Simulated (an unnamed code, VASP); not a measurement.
# NiSeS (1T NiSSe monolayer) in two plane-wave programs

Wanted: the spread between two codes on one cell, functional and k mesh. Of the first pair: The structure shown is the end of the unnamed-code relaxation below.

Method: plane waves, with VASP 6.6.1 beside it; PBE, in the unnamed code.

**1. Starting point**

The cell holds 3 atoms: 1 Ni, 1 S and 1 Se. Its edges and angles: a = 3.442 Å, b = 3.442 Å, c = 15.720 Å, α = 90.0°, β = 90.0°, γ = 120.0°. As first built, before any earlier steps moved the atoms or strained the cell (in the runner's words): own sheet built from covalent radii; start for a relaxation. Vacuum lies along c.

**2. The unnamed code: relaxation, PBE**

The unnamed code runs on its default PAW (the set named soft_2) files.

This run makes the geometry at which the two programs are then compared.

The input, input.yaml:

```yaml
crystal:
  lattice:
    - [3.4440239127, 0.0, 0.0]
    - [-1.7220119564, 2.9826121997, 0.0]
    - [0.0, 0.0, 15.72]
  atoms:
    - { symbol: Ni, position: [0.0, 0.0, 0.503327791] }
    - { symbol: S, position: [0.3333333333, 0.6666666667, 0.5749616834] }
    - { symbol: Se, position: [0.6666666667, 0.3333333333, 0.4217105256] }
kpoints:
  mp_grid: { grid: [8, 8, 1] }
scf:
  occupations: { method: fermi_dirac, width: 0.05 }
  max_iter: 100
hamiltonian:
  xc: pbe
relax:
  adjacent_minimum: "off"
  f_tol: 0.01
  max_steps: 60
  cell: { fix: [c, alpha, beta] }
```

Launch:

```console
$ dft run input.yaml --threads 4 --pin off --max-ram 10240MiB --backend cpu --events-out ev --progress --plain --runs-dir out
```

Numbers of over 12 decimals in the logs are rounded to 6 here.

The program printed:

```text
Engine: dft, aarch64-unknown-linux-gnu
Pseudopotentials: kind: paw
Pseudopotential: Ni, paw, valence charge 18, recommended cutoff 420 eV (normal), Ni.paw
Pseudopotential: S, paw, valence charge 6, recommended cutoff 420 eV (normal), S.paw
Pseudopotential: Se, paw, valence charge 16, recommended cutoff 420 eV (normal), Se.paw
Functional definition: PBE
  parameter kappa = 0.804
  parameter beta = 0.066725
  exchange = pbe_x(kappa = kappa, mu = beta*pi^2/3)
  correlation = pbe_c(beta = beta)
Crystal: 3 atoms, lattice volume = 161.479 Å³
Basis set: ecut = 420 eV, 3137 PW (Γ), exchange–correlation on 48×48×216 points (8 copies of the dense FFT grid, shifted against one another)
Bands: 24, of which v1, the nominal top of the filled ones, is band 20 counted from 1 (19 counted from 0)
Symmetry: 6 space group operations
Space group: P3m1 (ITA 156), of the structure as read, at distance tolerance 5.4e-5 Å
k-points: 10 of 64 (time reversal used)
Non-local potential: Ni, projectors of the file, l = 0: 3, l = 1: 2, l = 2: 3, l = 3: 1
Non-local potential: S, projectors of the file, l = 0: 2, l = 1: 2, l = 2: 2
Non-local potential: Se, projectors of the file, l = 0: 2, l = 1: 2, l = 2: 3, l = 3: 1
PAW form: soft (Blöchl's): semilocal exchange-correlation on the pseudo side does not see the compensation charge
PAW one-centre angular grid: Ni, 590 points (default); XC on 64 Gauss nodes
PAW one-centre angular grid: S, 110 points (default); XC on 64 Gauss nodes
PAW one-centre angular grid: Se, 590 points (default); XC on 64 Gauss nodes
Initial density: superposition of atomic densities (neutral atoms: chi_scale 0, normalization atom), corrected by the library's trained network
Initial wavefunctions: pseudopotential atomic-orbital guess
Functional: x = pbe(κ = 0.804, μ = 0.219515), c = pbe(β = 0.066725)
SCF iter   1: F=—  HF=-12211.553799 eV  |F-HF|=—  |Δ(HF+E_count)|=         —  Δρ=6.47e-3  dr2=6.28e-2  ethr=1.77e-3  ⟨swp⟩=7.9  Hψ=1243  notcnv=0
preconditioner: auto → Resta (q_TF=auto, 2.162 Å⁻¹)  ε∞=3.7  [insulator: Δε(μ)=0.436 eV  Ē_g=8.273 eV  σ=0.050 eV  W_gap=0.97  n_scr=28 (ndim 8)  ℏωp=13.7 eV  f_vac=0.642  D(μ)=0.07/eV (n_scr^D=0)  ε∞_Penn≈3.7  vacuum switching on, ρ_ref=5.0e-3 e/Å³]
SCF iter   2: F=—  HF=-12211.590993 eV  |F-HF|=—  |Δ(HF+E_count)|=   3.72e-2  Δρ=1.85e-2  dr2=4.41e-1  ethr=1.57e-4  ⟨swp⟩=3.1  Hψ=538  notcnv=0
preconditioner: auto → LDOS  [insulator: Δε(μ)=0.262 eV  Ē_g=8.357 eV  σ=0.050 eV  W_gap=0.83  n_scr=28 (ndim 8)  ℏωp=13.7 eV  f_vac=0.642  D(μ)=0.34/eV (n_scr^D=2)  ε∞_Penn≈3.7  β→1.0]
SCF iter   3: F=—  HF=-12211.552980 eV  |F-HF|=—  |Δ(HF+E_count)|=   3.80e-2  Δρ=2.08e-3  dr2=4.70e-3  ethr=1.57e-4  ⟨swp⟩=2.8  Hψ=447  notcnv=0
SCF iter   4: F=—  HF=-12211.552016 eV  |F-HF|=—  |Δ(HF+E_count)|=   9.64e-4  Δρ=3.56e-4  dr2=2.81e-4  ethr=1.18e-5  ⟨swp⟩=2.0  Hψ=434  notcnv=0
SCF iter   5: F=—  HF=-12211.551993 eV  |F-HF|=—  |Δ(HF+E_count)|=   2.27e-5  Δρ=1.39e-4  dr2=4.25e-5  ethr=7.03e-7  ⟨swp⟩=2.0  Hψ=336  notcnv=0
SCF iter   6: F=—  HF=-12211.552005 eV  |F-HF|=—  |Δ(HF+E_count)|=   1.23e-5  Δρ=3.99e-5  dr2=5.06e-6  ethr=1.06e-7  ⟨swp⟩=2.0  Hψ=315  notcnv=0
SCF iter   7: F=—  HF=-12211.552005 eV  |F-HF|=—  |Δ(HF+E_count)|=   9.25e-8  Δρ=1.14e-5  dr2=1.45e-7  ethr=1.26e-8  ⟨swp⟩=1.6  Hψ=298  notcnv=0
SCF iter   8: F=-12211.552005 eV  HF=-12211.552005 eV  |F-HF|=1.26e-8  |Δ(HF+E_count)|=   2.81e-8  Δρ=2.58e-6  dr2=7.07e-9  ethr=2.50e-10  ⟨swp⟩=5.3  Hψ=993  notcnv=0
SCF 1 converged in 8 iterations: F = -12211.552005 eV  dr2 = 7.07e-9
  greatest PAW one-centre occupation: 1.000 electrons in one spin orbital (limit 2), on the Ni atom at site 0 (counted from 0), in its partial waves of l = 1
relax step   1: F+E_penalty+E_count = -12211.55200513 eV  Δ(F+E_penalty+E_count) = +0.000e0 eV  max|allowed force component| = 1.874e-2 eV/Å  Δτ_max = 0.0000 Å  P = -0.009 GPa  Ω = 161.479 Å³  fix = [c, alpha, beta]  reactions: c +0.026 GPa  (8 SCF iters, dr2 threshold 1.00e-7 eV, accepted)
[...]
relax step   2: F+E_penalty+E_count = -12211.55206661 eV  Δ(F+E_penalty+E_count) = -6.148e-5 eV  max|allowed force component| = 9.018e-3 eV/Å  Δτ_max = 0.0027 Å  P = -0.008 GPa  Ω = 161.251 Å³  energy of the carried Pulay correction = +9.865e-6 eV  fix = [c, alpha, beta]  reactions: c -0.009 GPa  (6 SCF iters, dr2 threshold 2.20e-8 eV, accepted)
[...]
relax step   3: F+E_penalty+E_count = -12211.55205917 eV  Δ(F+E_penalty+E_count) = +7.441e-6 eV  max|allowed force component| = 9.011e-3 eV/Å  Δτ_max = 0.0000 Å  P = -0.008 GPa  Ω = 161.251 Å³  fix = [c, alpha, beta]  reactions: c -0.009 GPa  stress off target by 8.06e-3 GPa on what of the cell is left free  SCF on the basis re-selected at this cell (its energy is not comparable with the rows above)  (8 SCF iters)
basis re-selected at this cell: Δ(F+E_penalty+E_count) = +7.441e-6 eV, ΔP = -0.000 GPa vs the last step (what re-selecting the basis moved, of the pressure what is left beyond the Pulay correction that the steps carried, after the strain that the cell walked since its last selection, with what the two solves' SCF thresholds leave and, on support functions, any second-order correction that the steps lacked; it is no m [...]
SCF converged after 8 iterations
Free energy (F): -12211.552059 eV
Harris-Foulkes:  -12211.552059 eV  (|F-HF|=3.64e-12)
Internal energy: -12211.550378 eV  (E = F + TS)
E sigma→0 (E₀):  -12211.551219 eV
Entropy (-TS):   -0.001681 eV (-0.560 meV/atom)
Fermi energy:    -0.195468 eV
--- Per-component energies (eV) ---
  E_band       = -1192.313991
  E_kinetic    = 505.447280
  E_local      = -29562.625446  (includes V_loc(G=0)·N_el)
  E_nonlocal   = 65.737874
  E_hartree    = 14200.002063
  E_xc         = -285.435474
  E_vxc        = -294.061648  (∫ρ·V_xc dr)
  E_paw        = -4138.867985  (= ΣΔE_a)
  E_vpaw       = -306.816135  (= ΣTr[D̂ρ^β])
  E_aug_tail   = -0.000069  (compensation charges beyond the density's cutoff)
  E_ewald      = 7004.191377
  E_smearing   = -0.001681  (= −TS)
  E_closure    = -0.000000  (closes the sum)
  Σ components = -12211.552059   (vs F -12211.552059, Δ=0.00e0)
--- Forces (eV/Å), atoms counted from 1 ---
  atom   1  Ni     0.00000000     0.00000000     0.00901135
  atom   2  S     -0.00000000    -0.00000000    -0.00784069
  atom   3  Se    -0.00000000    -0.00000000    -0.00117049
  max |Σ_I F_I| component: 1.68e-7 eV/Å
--- Stress (GPa, compression-positive) ---
       -0.008059       0.000000       0.000000
        0.000000      -0.008059       0.000000
        0.000000       0.000000      -0.009101
  P = ⅓ Tr σ = -0.0084 GPa (-0.084 kbar)
--- Relaxed structure (2 steps of the walk, 2 accepted, 1 SCFs on fresh bases) ---
  F+E_penalty+E_count = -12211.55205917 eV   max|allowed force component| = 9.011e-3 eV/Å   (the final SCF, on the basis selected at the relaxed cell)
  cell:  # Å, volume = 161.2508 Å³
    - [3.441592, 2.884708148999399e-11, 0]
    - [-1.720796, 2.980506, 0]
    - [0, 0, 15.72]
  atoms:
    - { symbol: Ni, position: [0, 0, 0.503354] }
    - { symbol: S, position: [0.333333, 0.666667, 0.575109] }
    - { symbol: Se, position: [0.666667, 0.333333, 0.421537] }
```

The job ended after 2.7 s (4 threads of Arm Neoverse V2, shared host; peak memory 0.43 GiB).

**3. VASP: single point, PBE, cell relaxed in part, pair 1**

The same cell, functional, mesh and smearing now go to VASP, with its own data sets.

Lines of VASP's logs that name or quote its potential files are left out.

The input, INCAR:

```
SYSTEM = NiSeS
PREC = Accurate
ENCUT = 600
EDIFF = 1E-06
NELM = 120
ISMEAR = -1
SIGMA = 0.05
LREAL = .FALSE.
ALGO = Normal
GGA = PE
NBANDS = 17
LASPH = .TRUE.
LORBIT = 11
LWAVE = .FALSE.
LCHARG = .FALSE.
ISIF = 2
GGA_COMPAT = .FALSE.
EFERMI = MIDGAP
```

The input, POSCAR:

```
NiSeS
1.0
    3.4415918057      0.0000000000      0.0000000000
   -1.7207959029      2.9805059332      0.0000000000
    0.0000000000      0.0000000000     15.7200000000
Ni S Se
1 1 1
Direct
    0.0000000000      0.0000000000      0.5033540517
    0.3333333333      0.6666666667      0.5751085572
    0.6666666667      0.3333333333      0.4215373912
```

The input, KPOINTS:

```
Automatic mesh
0
Gamma
8 8 1
0 0 0
```

PAW data sets: Ni, S and Se (PBE family, release 64).

Launch:

```console
$ mpirun -np 1 vasp_std
```

The program printed:

```text
[banner, memory and clock lines left out]
running    1 mpi-ranks, on    1 nodes
 distrk:  each k-point on    1 cores,    1 groups
 distr:  one band on    1 cores,    1 groups

 POSCAR found type information on POSCAR NiS Se
 POSCAR found :  3 types and       3 ions
 LDA part: xc-table for (Slater+PW92), standard interpolation
 POSCAR, INCAR and KPOINTS ok, starting setup
 FFT: planning ... GRIDC
 FFT: planning ... GRID_SOFT
 FFT: planning ... GRID
 WAVECAR not read
 entering main loop
       N       E                     dE             d eps       ncg     rms          rms(c)
DAV:   1     0.152085273153E+03    0.15209E+03   -0.91157E+03   340   0.116E+03
DAV:   2     0.330784708510E+01   -0.14878E+03   -0.14341E+03   410   0.236E+02
DAV:   3    -0.158071693965E+02   -0.19115E+02   -0.18327E+02   420   0.876E+01
DAV:   4    -0.163922270164E+02   -0.58506E+00   -0.58311E+00   445   0.179E+01
DAV:   5    -0.164059530363E+02   -0.13726E-01   -0.13722E-01   493   0.252E+00    0.179E+01
DAV:   6    -0.248363225080E+02   -0.84304E+01   -0.58718E+01   371   0.175E+02    0.347E+01
DAV:   7    -0.160371565526E+02    0.87992E+01   -0.11050E+01   430   0.721E+01    0.145E+01
DAV:   8    -0.139148633519E+02    0.21223E+01   -0.10475E+01   466   0.774E+01    0.604E+00
DAV:   9    -0.137651486408E+02    0.14971E+00   -0.24359E+00   474   0.258E+01    0.151E+00
DAV:  10    -0.137638107929E+02    0.13378E-02   -0.13589E-01   414   0.298E+00    0.974E-01
DAV:  11    -0.137586851196E+02    0.51257E-02   -0.86210E-03   525   0.960E-01    0.576E-01
DAV:  12    -0.137568794600E+02    0.18057E-02   -0.44845E-03   511   0.533E-01    0.337E-01
DAV:  13    -0.137563896725E+02    0.48979E-03   -0.10172E-03   438   0.275E-01    0.225E-01
DAV:  14    -0.137561395842E+02    0.25009E-03   -0.28165E-04   462   0.191E-01    0.130E-01
DAV:  15    -0.137559580660E+02    0.18152E-03   -0.49333E-04   462   0.443E-01    0.324E-02
DAV:  16    -0.137559750224E+02   -0.16956E-04   -0.10244E-04   437   0.864E-02    0.343E-02
DAV:  17    -0.137559908514E+02   -0.15829E-04   -0.18485E-05   361   0.272E-02    0.366E-02
DAV:  18    -0.137560346637E+02   -0.43812E-04   -0.12205E-05   461   0.517E-02    0.192E-02
DAV:  19    -0.137560798966E+02   -0.45233E-04   -0.11717E-05   438   0.588E-02    0.482E-03
DAV:  20    -0.137561008429E+02   -0.20946E-04   -0.21351E-06   375   0.966E-03    0.486E-03
DAV:  21    -0.137561291271E+02   -0.28284E-04   -0.11502E-06   315   0.872E-03    0.321E-03
DAV:  22    -0.137561343329E+02   -0.52058E-05   -0.25022E-07   335   0.694E-03    0.913E-04
DAV:  23    -0.137561365431E+02   -0.22102E-05   -0.11982E-07   317   0.352E-03    0.797E-04
DAV:  24    -0.137561374099E+02   -0.86676E-06   -0.44969E-08   349   0.241E-03
   1 F= -.13756137E+02 E0= -.13755071E+02  d E =-.213199E-02
```

Parts of OUTCAR (step 3):

```text
ion  position               nearest neighbor table
   1  0.000  0.000  0.503-   2 2.28   2 2.28   2 2.28   3 2.37   3 2.37   3 2.37
   2  0.333  0.667  0.575-   1 2.28   1 2.28   1 2.28
   3  0.667  0.333  0.422-   1 2.37   1 2.37   1 2.37

  LATTYP: Found a hexagonal cell.
 ALAT       =     3.4415918057
 C/A-ratio  =     4.5676538321

 Subroutine GETGRP returns: Found  6 space group operations
 (whereof  6 operations were pure point group operations)

The static configuration has the point symmetry C_3v.

 Found     10 irreducible k-points:

   k-points           NKPTS =     10   k-points in BZ     NKDIM =     10   number of bands    NBANDS=     17

   dimension x,y,z NGX =    28 NGY =   28 NGZ =  126
   dimension x,y,z NGXF=    56 NGYF=   56 NGZF=  252

   ENCUT  =  600.0 eV  44.10 Ry    6.64 a.u.   6.87  6.87 31.40*2*pi/ulx,y,z

   NELECT =      22.0000    total number of electrons

 k-points in reciprocal lattice and weights: Automatic mesh
   0.00000000  0.00000000  0.00000000       0.016
   0.12500000  0.00000000  0.00000000       0.094
   0.25000000  0.00000000  0.00000000       0.094
   0.37500000  0.00000000  0.00000000       0.094
   0.50000000  0.00000000  0.00000000       0.047
   0.12500000  0.12500000  0.00000000       0.094
   0.25000000  0.12500000  0.00000000       0.188
   0.37500000  0.12500000  0.00000000       0.188
   0.25000000  0.25000000  0.00000000       0.094
   0.37500000  0.25000000  0.00000000       0.094

 average (electrostatic) potential at core
       1 -93.9322       2 -93.5107       3 -60.4888

 E-fermi :  -1.6518

 k-point     1 :       0.0000    0.0000    0.0000
  band No.  band energies     occupation
    ...
      7      -4.2550      2.00000
      8      -3.3798      2.00000
      9      -2.5542      2.00000
     10      -1.7816      1.86112
     11      -1.7816      1.86112
     12      -0.0912      0.00000
     13      -0.0912      0.00000
     14       2.7718      0.00000
     15       3.4020      0.00000
     16       4.1046      0.00000
    ...

 k-point     2 :       0.1250    0.0000    0.0000
  band No.  band energies     occupation
    ...
      7      -4.3469      2.00000
      8      -3.5367      2.00000
      9      -2.5476      2.00000
     10      -2.2032      1.99997
     11      -2.0136      1.99856
     12      -0.8447      0.00000
     13      -0.1814      0.00000
     14       3.0678      0.00000
     15       3.6569      0.00000
     16       4.6211      0.00000
    ...

 k-point     3 :       0.2500    0.0000    0.0000
  band No.  band energies     occupation
    ...
      7      -4.5037      2.00000
      8      -3.8712      2.00000
      9      -3.1180      2.00000
     10      -2.6367      2.00000
     11      -2.3737      2.00000
     12      -1.4054      0.01436
     13      -0.2732      0.00000
     14       3.6622      0.00000
     15       4.1313      0.00000
     16       4.3838      0.00000
    ...

  Total       -0.0115146     -0.0115146     -0.0255397      0.0000000      0.0000000     -0.0000000
  in kB       -0.1144084     -0.1144084     -0.2537607      0.0000000      0.0000000     -0.0000000
  external PRESSURE =      -0.1608592 kB  Pullay stress =       0.0000000 kB

  energy-cutoff  :      600.00
  volume of cell :      161.25
      direct lattice vectors                 reciprocal lattice vectors
     3.441591806  0.000000000  0.000000000     0.290563221  0.167756754  0.000000000
    -1.720795903  2.980505933  0.000000000     0.000000000  0.335513508  0.000000000
     0.000000000  0.000000000 15.720000000     0.000000000  0.000000000  0.063613232

 POSITION                                       TOTAL-FORCE (eV/Angst)
 -----------------------------------------------------------------------------------
      0.00000      0.00000      7.91273         0.000000      0.000000      0.033496
     -0.00000      1.98700      9.04071        -0.000000     -0.000000     -0.023446
      1.72080      0.99350      6.62657        -0.000000     -0.000000     -0.010050
 -----------------------------------------------------------------------------------
    total drift:                                0.000000      0.000000     -0.000003

  FREE ENERGIE OF THE ION-ELECTRON SYSTEM (eV)
  ---------------------------------------------------
  free  energy   TOTEN  =       -13.7561374099 eV

  energy  without entropy=      -13.7540054208  energy(sigma->0) =      -13.75507142

 total charge
# of ion       s       p       d       tot
------------------------------------------
    1        0.468   0.625   8.294   9.387
    2        1.367   2.258   0.000   3.625
    3        1.487   2.244   0.051   3.782
--------------------------------------------------
tot          3.322   5.127   8.345  16.795

[... 3 further parts left out ...]
```

**4. Side by side**

Known differences besides the potentials themselves: the data sets hold 40 valence electrons in the unnamed code (on its default PAW (the set named soft_2) files) and 22 in VASP; the cutoff is 420 eV in the unnamed code and 600 eV in VASP; the unnamed code's pressure holds a Pulay correction, VASP's none. Total energies have different zeros and are not compared.

The two programs side by side:

| quantity | unnamed code | VASP | difference |
| --- | --- | --- | --- |
| pressure (GPa) | -0.01 | -0.02 | +0.01 |
| gap on the k mesh (eV) | 0.373 | 0.340 | +0.033 |

The largest component of a force difference here is 24 meV/Å. A gap on the mesh is an upper bound, since the band edges may lie between its points. Where the cell holds vacuum, a pressure given here is an average over it and none of the material.

**5. The unnamed code: relaxation, PBE**

The two programs are compared at the cell with which this relaxation starts, whose forces are those of its first step.

The structure compared here is the start of the unnamed-code relaxation; VASP solves that cell, so the two are compared at the walk's first step.

The input, input.yaml:

```yaml
crystal:
  lattice:
    - [3.24478, 0.0, 0.0]
    - [-1.62239, 2.810062, 0.0]
    - [0.0, 0.0, 15.72]
  atoms:
    - { symbol: Ni, position: [0.0, 0.0, 0.5053087] }
    - { symbol: S, position: [0.33333333, 0.66666667, 0.5839142] }
    - { symbol: Se, position: [0.66666667, 0.33333333, 0.4107771] }
kpoints:
  mp_grid: { grid: [6, 6, 1] }
scf:
  occupations: { method: fermi_dirac, width: 0.05 }
  max_iter: 100
hamiltonian:
  xc: pbe
relax:
  adjacent_minimum: "off"
  f_tol: 0.05
  max_steps: 40
  cell: { fix: [c, alpha, beta] }
```

Launch:

```console
$ dft run input.yaml --threads 4 --pin off --max-ram 10240MiB --backend cpu --events-out ev --progress --plain --runs-dir out
```

The program printed:

```text
[...]
Crystal: 3 atoms, lattice volume = 143.335 Å³
Basis set: ecut = 420 eV, 2825 PW (Γ), exchange–correlation on 48×48×216 points (8 copies of the dense FFT grid, shifted against one another)
Bands: 24, of which v1, the nominal top of the filled ones, is band 20 counted from 1 (19 counted from 0)
Symmetry: 6 space group operations
[...]
k-points: 7 of 36 (time reversal used)
[...]
0.000000       0.000000      -0.006143
  P = ⅓ Tr σ = 0.0230 GPa (0.230 kbar)
--- Relaxed structure (6 steps of the walk, 6 accepted, 1 SCFs on fresh bases) ---
[...]
cell:  # Å, volume = 161.4788 Å³
    - [3.444024, 0, 0]
    - [-1.722012, 2.982612, 0]
    - [0, 0, 15.72]
  atoms:
    - { symbol: Ni, position: [-1.2303010753834146e-18, 0, 0.503328] }
    - { symbol: S, position: [0.333333, 0.666667, 0.574962] }
    - { symbol: Se, position: [0.666667, 0.333333, 0.421711] }
[key lines of the parts left out:]
SCF converged after 11 iterations
Free energy (F): -12211.533382 eV
Fermi energy:    -0.149320 eV
```

Elapsed: 4.9 s, on 4 threads of Arm Neoverse V2, shared host; peak memory 0.42 GiB.

(Part 1 of 2 ends here.)

[Lines on the potential files, build, host, timing and source positions are cut from VASP's logs without a mark.]

[Logs are printed without paths, hosts, clocks, repeated set-up lines and the standing remarks that a program may print on its own settings, such as how far it seeks lower states.]

[Hosts, paths, dates, database ids (printed as entryN), source tags and the programs' standing remarks are cut or masked in the printed files.]

[VASP runs that did not converge can be left out without a line of their own.]
